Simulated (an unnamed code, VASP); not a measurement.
One calculation of Si, two programs

```
Si
1.0
     0.00000    2.70097    2.70097
     2.70097    0.00000    2.70097
     2.70097    2.70097    0.00000
Si
2
Cartesian
  0.0000 0.0000 0.0000
  1.3505 1.3505 1.3505
```

Alike in both runs: functional LDA; k mesh 8 × 8 × 8; occupations gaussian, width 0.02 eV; no spin polarisation.

The unnamed code relaxed the structure, and its values are those at the end. VASP's run is a single point on that final structure, the one shown.

```csv
,VASP,unnamed code
version,VASP 6.6.1,unnamed code
potentials or method,"VASP PAW LDA potentials, release 64 (Si), cutoff 500 eV","scalar-relativistic, plane waves, PAW"
valence electrons in the cell,8,8
```

```csv
,VASP,unnamed code,unnamed code less VASP
gap on the k mesh at the Fermi level (eV),0.49,0.49,+0.002
least direct gap on the mesh (eV),2.53,2.53,+0.002
pressure (GPa),0.1,0.0,-0.04
```

LDA's correlation is that of Perdew and Zunger in VASP and of Perdew and Wang (1992) in the unnamed code.

Time and hardware:

- unnamed code: 2.3 s of wall time on 4 threads of an AMD EPYC (Zen 3), started by `dft run input.yaml --threads 4 --pin off --max-ram 8192MiB --backend cpu --events-out ev --progress --plain --runs-dir out`.

Each run was timed once on a host shared with other jobs, which can slow it. The unnamed code's time covers its whole relaxation, of 4 steps. The unnamed code was a development build.
